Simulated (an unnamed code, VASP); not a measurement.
# Cross-check of In2S between VASP and the unnamed code

Aim: how closely do two programs agree when they are given the same cell, functional and k mesh? The cell is generated by rule, not measured, and may not be a known phase. The cell is taken from a series of runs on this material, whose earlier steps may have relaxed, scaled, displaced or heated it; both programs get it as it stands.

Program: the unnamed code. Level of theory: plane waves, with VASP 6.6.1 beside it; PBEsol. Results are calculated unless marked as measured.

The structure was built from a prototype and need not be the compound's stable phase.

## 1. The structure

Symmetry: Pccm, No. 49, orthorhombic system. The conventional cell has a = 6.290 Å, b = 8.895 Å, c = 8.895 Å, α = 90.00°, β = 90.00°, γ = 90.00°. Nearest to S lie 4 In at 2.69 to 2.76 Å. In has 2 S at 2.76 Å nearest. In has 2 S at 2.69 Å nearest. Nearest to In lie 2 S at 2.72 Å. Farther neighbours and most contacts between anions are not listed.

## 2. VASP: single point, PBEsol, pair 1

With cell and atoms fixed, the geometry can't cause a difference; cores, projectors, grids and the points listed under the comparison can.

Lines of VASP's logs that name or quote its potential files are left out.

INCAR reads:

```
SYSTEM = In2S
PREC = Accurate
ENCUT = 500
EDIFF = 1E-06
NELM = 120
ISMEAR = 1
SIGMA = 0.2
LREAL = .FALSE.
ALGO = Normal
GGA = PS
NBANDS = 79
LORBIT = 11
LWAVE = .FALSE.
LCHARG = .FALSE.
ISIF = 2
LASPH = .TRUE.
GGA_COMPAT = .FALSE.
KPAR = 2
```

POSCAR reads:

```
In2S
1.0
   -6.2898146533      0.0000000000      0.0000000000
    0.0000000000     -6.2898146533     -6.2898146533
    0.0000000000     -6.2898146533      6.2898146533
S In
4 8
Direct
    1.0000000000      0.9955031630      1.0000000000
    1.0000000000      0.5044968370      0.5000000000
    0.5000000000      0.9955031630      0.5000000000
    0.5000000000      0.5044968370      1.0000000000
    0.7500000000      0.2500000000      0.5000000000
    0.7500000000      0.7500000000      1.0000000000
    0.2500000000      0.0007786657      0.2500000000
    0.2500000000      0.4992213343      0.7500000000
    0.2500000000      0.0007786657      0.7500000000
    0.2500000000      0.4992213343      0.2500000000
    0.7500000000      0.7500000000      0.5000000000
    0.7500000000      0.2500000000      1.0000000000
```

KPOINTS reads:

```
Automatic mesh
0
Gamma
6 4 4
0 0 0
```

PAW data sets: S and In_d (PBE family, release 64).

Command:

```console
$ mpirun -np 2 vasp_std
```

Numbers of over 12 decimals in the logs are rounded to 6 here.

The log of the run:

```text
[banner, memory and clock lines left out]
running    2 mpi-ranks, on    1 nodes
 distrk:  each k-point on    1 cores,    2 groups
 distr:  one band on    1 cores,    1 groups

 POSCAR found type information on POSCAR S In
 POSCAR found :  2 types and      12 ions
|                                                                             |
|               ----> ADVICE to this user running VASP <----                  |
|                                                                             |
|     You enforced a specific xc type in the INCAR file but a different       |
|     [... a line on the potential file left out ...]
|     I HOPE YOU KNOW WHAT YOU ARE DOING!                                     |
|                                                                             |

 LDA part: xc-table for (Slater+PW92), standard interpolation
 POSCAR, INCAR and KPOINTS ok, starting setup
 FFT: planning ... GRIDC
 FFT: planning ... GRID_SOFT
 FFT: planning ... GRID
 WAVECAR not read
 entering main loop
       N       E                     dE             d eps       ncg     rms          rms(c)
DAV:   1     0.128113654826E+04    0.12811E+04   -0.54464E+04  5688   0.167E+03
DAV:   2     0.163135909587E+03   -0.11180E+04   -0.10879E+04  5696   0.449E+02
DAV:   3    -0.190763072845E+02   -0.18221E+03   -0.17262E+03  6761   0.196E+02
DAV:   4    -0.392590925388E+02   -0.20183E+02   -0.19088E+02  6864   0.576E+01
DAV:   5    -0.401622135575E+02   -0.90312E+00   -0.90048E+00  6785   0.120E+01    0.172E+01
DAV:   6    -0.355423218440E+02    0.46199E+01   -0.90402E+00  7893   0.163E+01    0.103E+01
DAV:   7    -0.357705366877E+02   -0.22821E+00   -0.35402E+00  7140   0.548E+00    0.343E+00
DAV:   8    -0.357154697739E+02    0.55067E-01   -0.45257E-01  7346   0.289E+00    0.203E+00
DAV:   9    -0.357296287407E+02   -0.14159E-01   -0.29838E-01  7723   0.238E+00    0.142E+00
DAV:  10    -0.356828096290E+02    0.46819E-01   -0.71755E-02  7494   0.129E+00    0.545E-01
DAV:  11    -0.356854394572E+02   -0.26298E-02   -0.39667E-02  7755   0.549E-01    0.301E-01
DAV:  12    -0.356847581429E+02    0.68131E-03   -0.14619E-02  7012   0.462E-01    0.158E-01
DAV:  13    -0.356839392779E+02    0.81886E-03   -0.27653E-03  6682   0.238E-01    0.854E-02
DAV:  14    -0.356840021613E+02   -0.62883E-04   -0.44257E-04  7679   0.558E-02    0.552E-02
DAV:  15    -0.356839944094E+02    0.77519E-05   -0.19861E-05  6076   0.169E-02    0.526E-02
DAV:  16    -0.356839958533E+02   -0.14440E-05   -0.74165E-07  3757   0.348E-03    0.562E-02
DAV:  17    -0.356839621850E+02    0.33668E-04   -0.15228E-04  5601   0.393E-02    0.218E-02
DAV:  18    -0.356839660771E+02   -0.38921E-05   -0.29161E-05  5079   0.180E-02    0.296E-02
DAV:  19    -0.356839667063E+02   -0.62913E-06   -0.10951E-06  3938   0.487E-03
   1 F= -.35683967E+02 E0= -.35691369E+02  d E =0.222060E-01
```

From OUTCAR (step 2):

```text
ion  position               nearest neighbor table
   1  0.000  0.996  0.000-   6 2.69   7 2.72   9 2.72  12 2.76
   2  0.000  0.504  0.500-  11 2.69  10 2.72   8 2.72   5 2.76
   3  0.500  0.996  0.500-  11 2.69   9 2.72   7 2.72   5 2.76
   4  0.500  0.504  0.000-   6 2.69   8 2.72  10 2.72  12 2.76
   5  0.750  0.250  0.500-   2 2.76   3 2.76
   6  0.750  0.750  0.000-   1 2.69   4 2.69
   7  0.250  0.001  0.250-   1 2.72   3 2.72
   8  0.250  0.499  0.750-   2 2.72   4 2.72
   9  0.250  0.001  0.750-   1 2.72   3 2.72
  10  0.250  0.499  0.250-   2 2.72   4 2.72
  11  0.750  0.750  0.500-   2 2.69   3 2.69
  12  0.750  0.250  0.000-   1 2.76   4 2.76

  LATTYP: Found a simple tetragonal cell.
 ALAT       =     8.8951411875
 C/A-ratio  =     0.7071067812

 Subroutine GETGRP returns: Found  8 space group operations
 (whereof  2 operations were pure point group operations)

The static configuration has the point symmetry C_1h.
 The point group associated with its full space group is D_2h.

 Found     36 irreducible k-points:

   k-points           NKPTS =     36   k-points in BZ     NKDIM =     36   number of bands    NBANDS=     79

   dimension x,y,z NGX =    48 NGY =   70 NGZ =   70
   dimension x,y,z NGXF=    96 NGYF=  140 NGZF=  140

   ENCUT  =  500.0 eV  36.75 Ry    6.06 a.u.  11.47 16.22 16.22*2*pi/ulx,y,z

   NELECT =     128.0000    total number of electrons

 k-points in reciprocal lattice and weights: Automatic mesh
   0.00000000  0.00000000  0.00000000       0.010
   0.16666667  0.00000000  0.00000000       0.021
   0.33333333  0.00000000  0.00000000       0.021
   0.50000000  0.00000000  0.00000000       0.010
   0.00000000  0.25000000  0.00000000       0.021
   0.00000000  0.00000000  0.25000000       0.021
   0.16666667  0.25000000  0.00000000       0.042
   0.16666667  0.00000000  0.25000000       0.042
   0.33333333  0.25000000  0.00000000       0.042
[...]
0.33333333  0.50000000  0.50000000       0.021
   0.50000000  0.50000000  0.50000000       0.010

 average (electrostatic) potential at core
       1 -88.9149       2 -88.9149       3 -88.9149       4 -88.9149       5 -98.6365
       6 -98.6865       7 -98.6502       8 -98.6502       9 -98.6502      10 -98.6502
      11 -98.6865      12 -98.6365

 E-fermi :   2.2787

 k-point     1 :       0.0000    0.0000    0.0000
  band No.  band energies     occupation
    ...
     59       0.4735      2.00000
     60       1.7176      2.00053
     61       1.7431      2.00101
     62       1.8771      2.01559
     63       1.9166      2.02806
     64       2.5119     -0.06977
     65       2.5127     -0.06992
     66       2.5282     -0.07076
     67       3.2679     -0.00000
     68       3.2702     -0.00000
    ...

 k-point     2 :       0.1667    0.0000    0.0000
  band No.  band energies     occupation
    ...
     59       1.1860      2.00000
     60       1.8218      2.00574
     61       1.9192      2.02907
     62       1.9790      2.05544
     63       1.9940      2.06178
     64       2.3428      0.48696
     65       2.3950      0.17679
     66       2.3973      0.16612
     67       3.1086     -0.00000
     68       3.1111     -0.00000
    ...

 k-point     3 :       0.3333    0.0000    0.0000
  band No.  band energies     occupation
    ...
     61       2.0765      2.05251
     62       2.1195      1.97807
     63       2.2002      1.61115
     64       2.2067      1.56790
     65       2.2275      1.41771
     66       2.6879     -0.01375
     67       2.8245     -0.00078
     68       2.8294     -0.00069
     69       2.9193     -0.00006
     70       3.3883     -0.00000
    ...

  Total        0.0276967     -0.0482356     -0.0482356      0.0000000     -0.1537000      0.0000000
  in kB        0.0891651     -0.1552870     -0.1552870      0.0000000     -0.4948128      0.0000000
  external PRESSURE =      -0.0738029 kB  Pullay stress =       0.0000000 kB

  energy-cutoff  :      500.00
  volume of cell :      497.67
      direct lattice vectors                 reciprocal lattice vectors
    -6.289814653  0.000000000  0.000000000    -0.158987197  0.000000000  0.000000000
     0.000000000 -6.289814653 -6.289814653     0.000000000 -0.079493598 -0.079493598
     0.000000000 -6.289814653  6.289814653     0.000000000 -0.079493598  0.079493598

 POSITION                                       TOTAL-FORCE (eV/Angst)
 -----------------------------------------------------------------------------------
      0.00000     -6.26153     -6.26153         0.032342      0.130046      0.130046
      0.00000     -6.31810     -0.02828         0.032342     -0.130046     -0.130046
     -3.14491     -9.40644     -3.11662        -0.032342      0.130046      0.130046
     -3.14491     -3.17319     -3.17319        -0.032342     -0.130046     -0.130046
     -4.71736     -4.71736      1.57245         0.000000      0.000000     -0.000000
     -4.71736     -4.71736     -4.71736         0.000000      0.000000     -0.000000
     -1.57245     -1.57735      1.56756         0.000000     -0.094914     -0.094914
     -1.57245     -7.85737      1.57735         0.000000      0.094914      0.094914
     -1.57245     -4.72226      4.71246         0.000000     -0.094914     -0.094914
     -1.57245     -4.71246     -1.56756         0.000000      0.094914      0.094914
     -4.71736     -7.86227     -1.57245         0.000000      0.000000     -0.000000
     -4.71736     -1.57245     -1.57245         0.000000      0.000000     -0.000000
 -----------------------------------------------------------------------------------
    total drift:                               -0.000000      0.000000      0.000000

  FREE ENERGIE OF THE ION-ELECTRON SYSTEM (eV)
  ---------------------------------------------------
  free  energy   TOTEN  =       -35.6839667063 eV

  energy  without entropy=      -35.7061726843  energy(sigma->0) =      -35.69136870

 total charge
# of ion       s       p       d       tot
------------------------------------------
    1        1.372   2.281   0.000   3.653
    2        1.372   2.281   0.000   3.653
    3        1.372   2.281   0.000   3.653
    4        1.372   2.281   0.000   3.653
    5        1.116   0.269   9.858  11.244
    6        1.087   0.302   9.862  11.251
    7        1.104   0.284   9.860  11.248
    8        1.104   0.284   9.860  11.248
    9        1.104   0.284   9.860  11.248
   10        1.104   0.284   9.860  11.248
   11        1.087   0.302   9.862  11.251
   12        1.116   0.269   9.858  11.244
--------------------------------------------------
tot         14.312  11.401  78.880 104.593

[... 3 further parts left out ...]
```

The k-mesh is coarse for a metal.

The run ends at a pressure of -0.01 GPa, with forces up to 0.19 eV/Å.

## 3. The unnamed code: single point, PBEsol, pair 1

The unnamed code runs on its default PAW (the set named soft_2) files.

The same cell, functional, mesh and smearing now go to the unnamed code, which takes its cutoff from its data sets.

input.yaml reads:

```yaml
crystal:
  lattice:
    - [-6.2898146533, 0.0, 0.0]
    - [0.0, -6.2898146533, -6.2898146533]
    - [0.0, -6.2898146533, 6.2898146533]
  atoms:
    - { symbol: S, position: [0.0, -0.004496837, 0.0] }
    - { symbol: S, position: [0.0, 0.504496837, 0.5] }
    - { symbol: S, position: [0.5, -0.004496837, 0.5] }
    - { symbol: S, position: [0.5, 0.504496837, 0.0] }
    - { symbol: In, position: [0.75, 0.25, 0.5] }
    - { symbol: In, position: [0.75, 0.75, 0.0] }
    - { symbol: In, position: [0.25, 1.0007786657, 0.25] }
    - { symbol: In, position: [0.25, 0.4992213343, 0.75] }
    - { symbol: In, position: [0.25, 1.0007786657, 0.75] }
    - { symbol: In, position: [0.25, 0.4992213343, 0.25] }
    - { symbol: In, position: [0.75, 0.75, 0.5] }
    - { symbol: In, position: [0.75, 0.25, 0.0] }
kpoints:
  mp_grid: { grid: [6, 4, 4] }
hamiltonian:
  xc: pbesol
scf:
  occupations: { method: methfessel_paxton, width: 0.2 }
output:
  forces: true
  stress: true
  eigenvalues: true
```

Command:

```console
$ dft run input.yaml --threads 8 --pin off --max-ram 14336MiB --backend cpu --events-out ev --progress --plain --runs-dir out
```

The log of the run:

```text
Engine: dft, aarch64-unknown-linux-gnu
Pseudopotentials: kind: paw
Pseudopotential: S, paw, valence charge 6, recommended cutoff 420 eV (normal), S.paw
Pseudopotential: In, paw, valence charge 13, recommended cutoff 420 eV (normal), In.paw
Functional definition: PBEsol
  exchange = pbesol_x
  correlation = pbesol_c
Crystal: 12 atoms, lattice volume = 497.672 Å³
Basis set: ecut = 420 eV, 9757 PW (Γ), exchange–correlation on 90×120×120 points (8 copies of the dense FFT grid, shifted against one another)
Bands: 77, of which v1, the nominal top of the filled ones, is band 64 counted from 1 (63 counted from 0)
Symmetry: 8 space group operations
Space group: Pccm (ITA 49), of the structure as read, at distance tolerance 7.9e-5 Å
k-points: 36 of 96
Non-local potential: S, projectors of the file, l = 0: 2, l = 1: 2, l = 2: 2
Non-local potential: In, projectors of the file, l = 0: 2, l = 1: 2, l = 2: 2, l = 3: 2
PAW form: soft (Blöchl's): semilocal exchange-correlation on the pseudo side does not see the compensation charge
PAW frozen core: S, regenerated for the run's functional, and the local potential with it (the file was generated under x = pbe(κ = 0.804, μ = 0.219515), c = pbe(β = 0.066725))
PAW frozen core: In, regenerated for the run's functional, and the local potential with it (the file was generated under x = pbe(κ = 0.804, μ = 0.219515), c = pbe(β = 0.066725))
PAW one-centre angular grid: S, 110 points (default); XC on 64 Gauss nodes
PAW one-centre angular grid: In, 590 points (default); XC on 64 Gauss nodes
Initial density: superposition of atomic densities (neutral atoms: chi_scale 0, normalization atom), corrected by the library's trained network
Initial wavefunctions: pseudopotential atomic-orbital guess
Functional: x = pbesol(κ = 0.804, μ = 0.123457), c = pbesol(β = 0.046)
SCF iter   1: F=—  HF=-47737.177990 eV  |F-HF|=—  |Δ(HF+E_count)|=         —  Δρ=3.91e-3  dr2=1.64e-1  ethr=1.77e-3  ⟨swp⟩=6.1  Hψ=9936  notcnv=0
preconditioner: auto → LDOS  [metal: Δε(μ)=0.014 eV  Ē_g=12.387 eV  σ=0.200 eV  W_gap=0.06  n_scr=80 (ndim 8)  ℏωp=18.8 eV  f_vac=0.040  D(μ)=11.52/eV (n_scr^D=68)  β→1.0]
SCF iter   2: F=—  HF=-47737.163840 eV  |F-HF|=—  |Δ(HF+E_count)|=   1.42e-2  S|Δr|=    0.00e0  Δρ=1.77e-3  dr2=2.51e-2  ethr=1.28e-4  ⟨swp⟩=2.3  Hψ=5526  notcnv=0  defer=1
SCF iter   3: F=—  HF=-47737.164998 eV  |F-HF|=—  |Δ(HF+E_count)|=   1.16e-3  S|Δr|=    0.00e0  Δρ=1.34e-3  dr2=1.12e-2  ethr=1.96e-5  ⟨swp⟩=2.0  Hψ=4996  notcnv=0  defer=1
SCF iter   4: F=—  HF=-47737.161801 eV  |F-HF|=—  |Δ(HF+E_count)|=   3.20e-3  S|Δr|=    0.00e0  Δρ=2.56e-4  dr2=5.79e-4  ethr=8.72e-6  ⟨swp⟩=2.0  Hψ=4999  notcnv=0  defer=1
SCF iter   5: F=—  HF=-47737.161739 eV  |F-HF|=—  |Δ(HF+E_count)|=   6.21e-5  S|Δr|=    0.00e0  Δρ=1.30e-4  dr2=2.39e-4  ethr=4.52e-7  ⟨swp⟩=2.0  Hψ=4951  notcnv=0  defer=1
SCF iter   6: F=—  HF=-47737.161697 eV  |F-HF|=—  |Δ(HF+E_count)|=   4.17e-5  S|Δr|=    0.00e0  Δρ=4.24e-5  dr2=2.22e-5  ethr=1.87e-7  ⟨swp⟩=2.0  Hψ=4748  notcnv=0  defer=1
SCF iter   7: F=—  HF=-47737.161675 eV  |F-HF|=—  |Δ(HF+E_count)|=   2.21e-5  S|Δr|=    0.00e0  Δρ=1.42e-5  dr2=2.17e-6  ethr=1.73e-8  ⟨swp⟩=2.2  Hψ=4882  notcnv=0  defer=1
SCF iter   8: F=—  HF=-47737.161675 eV  |F-HF|=—  |Δ(HF+E_count)|=   1.31e-8  S|Δr|=    0.00e0  Δρ=4.20e-6  dr2=2.15e-7  ethr=1.70e-9  ⟨swp⟩=2.2  Hψ=3573  notcnv=0  defer=1
SCF iter   9: F=-47737.161675 eV  HF=-47737.161675 eV  |F-HF|=1.66e-8  |Δ(HF+E_count)|=   2.35e-9  S|Δr|=    0.00e0  Δρ=2.42e-6  dr2=3.14e-8  ethr=7.81e-11  ⟨swp⟩=10.7  Hψ=11931  notcnv=0
SCF 1 converged in 9 iterations: F = -47737.161675 eV  dr2 = 3.14e-8
  greatest PAW one-centre occupation: 0.984 electrons in one spin orbital (limit 2), on the In atom at site 4 (counted from 0), in its partial waves of l = 2
SCF converged after 9 iterations
Stability not checked: this state was not tested for a lower state beside it, because cold or Methfessel-Paxton smearing, or corrected tetrahedra, fill the levels in a way that the test cannot read (fill_not_monotonic; see scf.lower_state_search)
Free energy (F): -47737.161675 eV
Harris-Foulkes:  -47737.161675 eV  (|F-HF|=1.66e-8)
Internal energy: -47737.184035 eV  (E = F + TS)
E sigma→0 (E₀):  -47737.167265 eV
Entropy (-TS):   0.022361 eV (1.863 meV/atom)
Fermi energy:    3.630933 eV
Step filling:    the computed levels leave a gap of 0.0004 eV = 0.0 smearing widths at the electron count; against every level under it full and every level over it empty, smearing changes F+E_penalty+E_count by +17.198 meV and its σ→0 estimate by +11.608 meV
--- Per-component energies (eV) ---
  E_band       = -898.545276
  E_kinetic    = 2336.473064
  E_local      = -12838.174375  (includes V_loc(G=0)·N_el)
  E_nonlocal   = 3056.019047
  E_hartree    = 5033.990719
  E_xc         = -2086.617006
  E_vxc        = -1136.941013  (∫ρ·V_xc dr)
  E_paw        = -34973.002336  (= ΣΔE_a)
  E_vpaw       = -2383.895263  (= ΣTr[D̂ρ^β])
  E_aug_tail   = 0.000208  (compensation charges beyond the density's cutoff)
  E_ewald      = -8268.008373
  E_core_change = 2.135017  (= ΣΔE_core)
  E_smearing   = 0.022361  (= −TS)
  E_closure    = 0.000000  (closes the sum)
  Σ components = -47737.161675   (vs F -47737.161675, Δ=0.00e0)
--- Forces (eV/Å), atoms counted from 1 ---
  atom   1  S      0.03185509     0.12977317     0.12977317
  atom   2  S      0.03185509    -0.12977317    -0.12977317
  atom   3  S     -0.03185509     0.12977317     0.12977317
  atom   4  S     -0.03185509    -0.12977317    -0.12977317
  atom   5  In    -0.00000000     0.00000000     0.00000000
  atom   6  In     0.00000000     0.00000000     0.00000000
  atom   7  In     0.00000000    -0.09533124    -0.09533124
  atom   8  In     0.00000000     0.09533124     0.09533124
  atom   9  In     0.00000000    -0.09533124    -0.09533124
  atom  10  In     0.00000000     0.09533124     0.09533124
  atom  11  In     0.00000000    -0.00000000    -0.00000000
  atom  12  In     0.00000000     0.00000000     0.00000000
  max |Σ_I F_I| component: 1.39e-17 eV/Å
--- Stress (GPa, compression-positive) ---
        0.028120      -0.000000       0.000000
       -0.000000       0.007401      -0.048655
       -0.000000      -0.048655       0.007401
  P = ⅓ Tr σ = 0.0143 GPa (0.143 kbar)
--- Band table (eV; the first three rows and the last of 36) ---
  k-point 0: bands = [... 60 lower, 3.0969, 3.2295, 3.2696, 3.8635, 3.8642, 3.8799, 4.6205, 4.6230, ... 9 higher]
  k-point 1: bands = [... 60 lower, 3.2561, 3.2978, 3.3871, 3.6164, 3.7413, 3.7559, 4.4221, 4.5308, ... 9 higher]
  k-point 2: bands = [... 60 lower, 3.4026, 3.4026, 3.5607, 3.5607, 3.8205, 3.8205, 3.8998, 3.8998, ... 9 higher]
  k-point 35: bands = [... 60 lower, 3.1793, 3.1793, 3.3126, 3.3126, 4.5851, 4.5851, 4.6561, 4.6561, ... 9 higher]
```

The job ended after 12 s (8 threads of Arm Neoverse V2, shared host; peak memory 2.4 GiB).

Reading the cycles: dr2 is the Hartree energy of the density residual (eV), the measure of convergence; HF is the Harris–Foulkes estimate of the energy, which meets the free energy F at convergence.

The run ends at a pressure of 0.01 GPa, with forces up to 0.19 eV/Å.

## 4. Differences

Known differences besides the potentials themselves: the cutoff is 420 eV in the unnamed code and 500 eV in VASP; the unnamed code makes its cores anew for this functional, VASP keeps those of its PBE data sets. Total energies have different zeros and are not compared.

Compared:

```tsv
quantity	unnamed code	VASP	difference
pressure (GPa)	0.01	-0.01	+0.02
```

Forces on 7 of the 12 atoms, those with the largest forces and the largest differences (eV/Å; atoms numbered as in POSCAR):

```tsv
atom	unnamed code x, y, z	VASP x, y, z
S1	0.032, 0.130, 0.130	0.032, 0.130, 0.130
S2	0.032, -0.130, -0.130	0.032, -0.130, -0.130
S3	-0.032, 0.130, 0.130	-0.032, 0.130, 0.130
S4	-0.032, -0.130, -0.130	-0.032, -0.130, -0.130
In7	0.000, -0.095, -0.095	0.000, -0.095, -0.095
In9	0.000, -0.095, -0.095	0.000, -0.095, -0.095
In10	0.000, 0.095, 0.095	0.000, 0.095, 0.095
```

The forces differ by 0.3 meV/Å r.m.s., which is 0.4 % of the r.m.s. force of 0.077 eV/Å (both taken over all components).

[end of part 1 of 2]

[Lines on the potential files, build, host, timing and source positions are cut from VASP's logs without a mark.]

[Logs are printed without paths, hosts, clocks, repeated set-up lines and the standing remarks that a program may print on its own settings, such as how far it seeks lower states.]

[Hosts, paths, dates, database ids (printed as entryN), source tags and the programs' standing remarks are cut or masked in the printed files.]

[VASP runs that did not converge can be left out without a line of their own.]
